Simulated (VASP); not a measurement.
# Cu5C2 in VASP: further runs

One slab, Cu5C2, is run at these levels: vdW-DF, vdW-DF2, optB88-vdW; tasks: single point.

Program: VASP 6.6.1. These are calculated values, not measurements. Logs are shortened: lines on timing, memory, paths and dates and some standing lists are left out, and cuts for length are marked.

## Step 1: The structure

The cell holds a slab with vacuum, 7 atoms: a = 2.556 Å, b = 2.556 Å, c = 24.598 Å, α = 90.00°, β = 90.00°, γ = 120.00°.

The cell was built by a generator and needn't be a form met in nature.

## Step 2: Single point, vdW-DF

Contents of INCAR:

```
SYSTEM = Cu5C2
  PREC = Accurate
  ENCUT = 520
  EDIFF = 1E-6
  ISMEAR = -1
  SIGMA = 0.05
  LREAL = .FALSE.
  LASPH = .TRUE.
  NELM = 80
  ALGO = Fast
  ISIF = 2
  LWAVE = .FALSE.
  LCHARG = .FALSE.
  GGA = RE
  LUSE_VDW = .TRUE.
  AGGAC = 0.0
  NBANDS = 40
```

Contents of KPOINTS:

```
regular mesh
0
G
  12 12 1
  0 0 0
```

Contents of POSCAR:

```
Cu5C2
1.0
    2.5560000000      0.0000000000      0.0000000000
   -1.2780000000      2.2135609321      0.0000000000
    0.0000000000      0.0000000000     24.5980000000
Cu C
5 2
Direct
    0.0000000000      0.0000000000      0.2642491259
    0.3333333333      0.6666666667      0.3490934222
    0.6666666667      0.3333333333      0.4339377185
    0.0000000000      0.0000000000      0.5187820148
    0.3333333333      0.6666666667      0.6036263111
    0.3333333333      0.6666666667      0.7357508741
    0.6666666667      0.3333333333      0.7357508741
```

Potentials or basis: VASP PAW PBE potentials, release 64 (Cu, C).

Command:

```bash
> cat potpaw_PBE.64/Cu/POTCAR potpaw_PBE.64/C/POTCAR > POTCAR
> mpirun -np 1 vasp_std > vasp.out
```

OUTCAR:

```text
SYSTEM = Cu5C2
   PREC = Accurate
   ENCUT = 520
   EDIFF = 1E-6
   ISMEAR = -1
   LREAL = .FALSE.
   LASPH = .TRUE.
   NELM = 80
   ISIF = 2
   GGA = RE

 ion  position               nearest neighbor table
   1  0.000  0.000  0.264-   2 2.56   2 2.56   2 2.56
   2  0.333  0.667  0.349-   1 2.56   3 2.56   3 2.56   1 2.56   1 2.56   3 2.56
   3  0.667  0.333  0.434-   2 2.56   4 2.56   2 2.56   4 2.56   4 2.56   2 2.56
   4  0.000  0.000  0.519-   5 2.56   3 2.56   5 2.56   3 2.56   5 2.56   3 2.56
   5  0.333  0.667  0.604-   4 2.56   4 2.56   4 2.56
   6  0.333  0.667  0.736-   7 1.48   7 1.48   7 1.48
   7  0.667  0.333  0.736-   6 1.48   6 1.48   6 1.48

  LATTYP: Found a hexagonal cell.
 ALAT       =     2.5560000000
 C/A-ratio  =     9.6236306729

  Lattice vectors:

 A1 = (   2.5560000000,   0.0000000000,   0.0000000000)
 A2 = (  -1.2780000000,   2.2135609321,   0.0000000000)
 A3 = (   0.0000000000,   0.0000000000,  24.5980000000)

Analysis of symmetry for initial positions (statically):
=====================================================================
 Subroutine PRICEL returns:
 Original cell was already a primitive cell.

 Routine SETGRP: Setting up the symmetry group for a
 hexagonal supercell.

 Subroutine GETGRP returns: Found  6 space group operations
 (whereof  6 operations were pure point group operations)
 out of a pool of 24 trial point group operations.

The static configuration has the point symmetry C_3v.

Analysis of symmetry for dynamics (positions and initial velocities):
=====================================================================
 Subroutine PRICEL returns:
 Original cell was already a primitive cell.

 Routine SETGRP: Setting up the symmetry group for a
 hexagonal supercell.

 Subroutine GETGRP returns: Found  6 space group operations
 (whereof  6 operations were pure point group operations)
 out of a pool of 24 trial point group operations.

The dynamic configuration has the point symmetry C_3v.

 Subroutine INISYM returns: Found  6 space group operations
 (whereof  6 operations are pure point group operations),
 and found     1 'primitive' translations

----------------------------------------------------------------------------------------

                                     Primitive cell

  volume of cell :     139.1721

  direct lattice vectors                    reciprocal lattice vectors
     2.556000000  0.000000000  0.000000000     0.391236307  0.225880387  0.000000000
    -1.278000000  2.213560932  0.000000000     0.000000000  0.451760774  0.000000000
[... 98 lines left out ...]
   TEBEG  =    0.0;   TEEND  =   0.0 temperature during run
   PSTRESS=    0.0 pullay stress
   NELECT =      63.0000    total number of electrons
   NUPDOWN=      -1.0000    fix difference up-down
   EMIN   =  10.00;   EMAX   =-10.00  energy-range for DOS
   EFERMI =   0.00;   METHOD = LEGACY
   ISMEAR =    -1;   SIGMA  =   0.05  broadening in eV -4-tet -1-fermi 0-gaus
   EFERMI_NEDOS =   21; number of points for ismear=-14 and -15
   IALGO  =     68    algorithm
   IMIX   =      4    mixing-type and parameters
     AMIX     =   0.40;   BMIX     =  1.00
     AMIX_MAG =   1.60;   BMIX_MAG =  1.00
  volume/ion in A,a.u.               =      19.88       134.17
  Fermi-wavevector in a.u.,A,eV,Ry     =   1.257007  2.375398 21.498105  1.580066
  Thomas-Fermi vector in A             =   2.390687
   LORBIT       =      0    0 simple, 1 ext, 2 COOP (PROOUT), +10 PAW based schemes
   GGA     = RE    functional components
   LHFCALC =     F    Hartree Fock is set to
   AEXX    =    0.0000 exact exchange contribution
   IVDW_NL    =     1    kernel type
   BPARAM     = 6.3000
   IVDW    =     0    specifies the selected vdW correction
   LEPSILON=     F    determine dielectric tensor
   LRPA    =     F    only Hartree local field effects (RPA)
 non-spin polarized calculation
 RMM-DIIS sequential band-by-band and
  energy-cutoff  :      520.00
  volume of cell :      139.17
 maximum number of plane-waves:      3787
 NGX is ok and might be reduce to    20
   NGX =  9   NGY =  9   NGZ = 91

 number of electron      63.0000006 magnetization

 Free energy of the ion-electron system (eV)
  ---------------------------------------------------
  ext. energy  EPLUGINS =         0.00000000
  ---------------------------------------------------
  free energy    TOTEN  =       -14.42789651 eV

  energy without entropy =      -14.41145743  energy(sigma->0) =      -14.41967697

 E-fermi :   1.7859     XC(G=0):  -7.5982

 val. band max:        1.7503575576   @ k =   0.4167  -0.0000   0.0000
 cond. band min:       1.8148635115   @ k =   0.2500   0.0833   0.0000
 fundamental gap:      0.0645059538
 Fermi energy:         1.7858622169

 k-point     1 :       0.0000    0.0000    0.0000
  band No.  band energies     occupation
      1     -17.0029      2.00000
      2      -7.1345      2.00000
      3      -6.3155      2.00000
      4      -5.4527      2.00000
      5      -4.8550      2.00000
      6      -3.7287      2.00000
[... 806 lines left out ...]
     39       7.8135      0.00000
     40       8.4801      0.00000

------------------------ aborting loop because EDIFF is reached ----------------------------------------

  FORCE on cell =-STRESS in cart. coord.  units (eV):
  Direction    XX          YY          ZZ          XY          YZ          ZX
  --------------------------------------------------------------------------------------
  -------------------------------------------------------------------------------------
  Total       -1.1098597     -1.1098597      2.4872088      0.0000000      0.0000000      0.0000000
  in kB      -12.7769304    -12.7769304     28.6332533      0.0000000      0.0000000      0.0000000
  external PRESSURE =       1.0264642 kB  Pullay stress =       0.0000000 kB

 VOLUME and BASIS-vectors are now :
 -----------------------------------------------------------------------------
  energy-cutoff  :      520.00
  volume of cell :      139.17
      direct lattice vectors                 reciprocal lattice vectors
     2.556000000  0.000000000  0.000000000     0.391236307  0.225880387  0.000000000
    -1.278000000  2.213560932  0.000000000     0.000000000  0.451760774  0.000000000
     0.000000000  0.000000000 24.598000000     0.000000000  0.000000000  0.040653712

 POSITION                                       TOTAL-FORCE (eV/Angst)
 -----------------------------------------------------------------------------------
      0.00000      0.00000      6.50000         0.000000     -0.000000     -0.290743
     -0.00000      1.47571      8.58700         0.000000     -0.000000      0.033996
      1.27800      0.73785     10.67400        -0.000000      0.000000      0.006874
      0.00000      0.00000     12.76100         0.000000     -0.000000     -0.018132
     -0.00000      1.47571     14.84800         0.000000      0.000000      0.183202
     -0.00000      1.47571     18.09800         0.000000     -0.000000      0.022625
      1.27800      0.73785     18.09800         0.000000     -0.000000      0.062178
 -----------------------------------------------------------------------------------
    total drift:                                0.000002     -0.000000      0.002909

  FREE ENERGIE OF THE ION-ELECTRON SYSTEM (eV)
  ---------------------------------------------------
  free  energy   TOTEN  =       -14.4278965141 eV

  energy  without entropy=      -14.4114574299  energy(sigma->0) =      -14.41967697

Total vdW correction in eV:     12.0824394
```

OSZICAR:

```text
N       E                     dE             d eps       ncg     rms          rms(c)
DAV:   1     0.603782062417E+03    0.60378E+03   -0.27792E+04  1520   0.214E+03
DAV:   2     0.655749606757E+02   -0.53821E+03   -0.50855E+03  1528   0.432E+02
DAV:   3    -0.139923802097E+02   -0.79567E+02   -0.73004E+02  2064   0.206E+02
[... 19 lines left out ...]
RMM:  23    -0.144278082306E+02   -0.50991E-04   -0.68882E-06  1483   0.156E-02    0.259E-03
RMM:  24    -0.144278757103E+02   -0.67480E-04   -0.80291E-06  1387   0.163E-02    0.211E-03
RMM:  25    -0.144278912845E+02   -0.15574E-04   -0.31797E-06  1240   0.125E-02    0.147E-03
RMM:  26    -0.144278964445E+02   -0.51600E-05   -0.19848E-06  1161   0.106E-02    0.109E-03
RMM:  27    -0.144278965141E+02   -0.69579E-07   -0.61834E-07  1052   0.823E-03
   1 F= -.14427897E+02 E0= -.14419677E+02  d E =-.164391E-01
```

stdout:

```text
POSCAR found type information on POSCAR CuC
 POSCAR found :  2 types and       7 ions
 scaLAPACK will be used
 -----------------------------------------------------------------------------
|                                                                             |
|                                                                             |
|     You have switched on vdW-DFT.                                           |
[... 16 lines left out ...]
 -----------------------------------------------------------------------------

 LDA part: xc-table for (Slater+PW92), standard interpolation
 POSCAR, INCAR and KPOINTS ok, starting setup
 FFT: planning ... GRIDC
 FFT: planning ... GRID_SOFT
 FFT: planning ... GRID
 WAVECAR not read
 entering main loop
```

Run time: 7.9 min. Hardware: 1 thread of Intel Xeon Platinum 8259CL at 2.50GHz (Skylake/Cascade Lake), shared host; peak memory 0.69 GiB.

Results:

| Property | Result |
| --- | --- |
| Free energy | -14.4279 eV |
| Largest force | 0.291 eV/Å |
| Band gap on the k mesh | none (metal or under the smearing width) |

Forces on the atoms (eV/Å):
```
Cu   0.000  0.000 -0.291
Cu   0.000  0.000  0.034
Cu   0.000  0.000  0.007
Cu   0.000  0.000 -0.018
Cu   0.000  0.000  0.183
C    0.000  0.000  0.023
C    0.000  0.000  0.062
```

Caveat: the PAW data sets were made with another functional, which shifts forces and pressure a little.

## Step 3: Single point, vdW-DF2

Changes to INCAR since step 2:

```diff
@@ -13,5 +13,6 @@
   LCHARG = .FALSE.
-  GGA = RE
+  GGA = ML
   LUSE_VDW = .TRUE.
   AGGAC = 0.0
+  ZAB_VDW = -1.8867
   NBANDS = 40
```

KPOINTS is that of step 2.

POSCAR is that of step 2.

Potentials or basis: VASP PAW PBE potentials, release 64 (Cu, C).

Command:

```bash
> cat potpaw_PBE.64/Cu/POTCAR potpaw_PBE.64/C/POTCAR > POTCAR
> mpirun -np 1 vasp_std > vasp.out
```

It took 8.6 min on 1 thread of Intel Xeon Platinum 8259CL at 2.50GHz (Skylake/Cascade Lake), shared host; peak memory 0.69 GiB.

The run converged. Its results:

```yaml
Free_energy: -16.0657 eV
Largest_force: 0.478 eV/Å
Band_gap_on_the_k_mesh: none (metal or under the smearing width)
```

Forces in eV/Å, atoms in the order of the input:
```
Cu   0.000  0.000 -0.478
Cu   0.000  0.000  0.047
Cu   0.000  0.000  0.010
Cu   0.000  0.000 -0.035
Cu   0.000  0.000  0.341
C    0.000  0.000  0.029
C    0.000  0.000  0.085
```

Levels at points of the mesh, in eV from the Fermi level:
| k point | band 28 | band 29 | band 30 | band 31 | band 32 | band 33 | band 34 | band 35 | band 36 | band 37 |
| --- | --- | --- | --- | --- | --- | --- | --- | --- | --- | --- |
| (0.00, 0.00, 0.00) | -2.00 | -2.00 | -1.79 | -1.79 | -1.69 | -1.69 | -0.89 | -0.03 | 3.23 | 3.87 |
| (0.50, 0.00, 0.00) | -1.46 | -1.43 | -0.19 | 0.58 | 1.09 | 1.38 | 1.64 | 1.83 | 4.08 | 4.87 |

Caveat: the PAW data sets were made with another functional, which shifts forces and pressure a little.

## Step 4: Single point, optB88-vdW

Changes to INCAR since step 3:

```diff
@@ -13,6 +13,7 @@
   LCHARG = .FALSE.
-  GGA = ML
+  GGA = BO
   LUSE_VDW = .TRUE.
   AGGAC = 0.0
-  ZAB_VDW = -1.8867
+  PARAM1 = 0.1833333333
+  PARAM2 = 0.22
   NBANDS = 40
```

KPOINTS is that of step 3.

POSCAR is that of step 3.

Command:

```bash
> cat potpaw_PBE.64/Cu/POTCAR potpaw_PBE.64/C/POTCAR > POTCAR
> mpirun -np 1 vasp_std > vasp.out
```

Run time: 8 min. Hardware: 1 thread of Intel Xeon Platinum 8259CL at 2.50GHz (Skylake/Cascade Lake), shared host; peak memory 0.69 GiB.

The run converged. Its results:

| Item | Value |
| --- | --- |
| Free energy | -18.5241 eV |
| Largest force | 0.034 eV/Å |
| Band gap on the k mesh | none (metal or under the smearing width) |

Forces in eV/Å, atoms in the order of the input:
```
Cu   0.000  0.000 -0.008
Cu   0.000  0.000  0.034
Cu   0.000  0.000  0.013
Cu   0.000  0.000 -0.023
Cu   0.000  0.000 -0.007
C    0.000  0.000 -0.025
C    0.000  0.000  0.017
```

Levels at points of the mesh, in eV from the Fermi level:
```csv
k point,band 28,band 29,band 30,band 31,band 32,band 33,band 34,band 35,band 36,band 37
"(0.00, 0.00, 0.00)",-1.96,-1.96,-1.75,-1.75,-1.65,-1.65,-0.88,-0.08,2.09,3.87
"(0.50, 0.00, 0.00)",-1.43,-1.40,-0.27,0.53,1.06,1.34,1.59,1.79,4.12,4.92
```

Caveat: the PAW data sets were made with another functional, which shifts forces and pressure a little.

## Step 5: Overview

```tsv
level	gap on the mesh (eV)	largest force (eV/Å)
vdW-DF	none	0.29
vdW-DF2	none	0.48
optB88-vdW	none	0.03
```

Alike in all rows: task single point; potentials or basis VASP PAW PBE potentials, release 64 (Cu, C); no spin polarisation; cell as given; k mesh 12 × 12 × 1; cutoff (eV) 520; smearing fermi-dirac 0.05 eV.

Every run on the cell as given and a fine mesh finds a metal.

Caveats: the PAW data sets were made with another functional, which shifts forces and pressure a little.

Absolute energies hang on the potentials; compare differences alone.
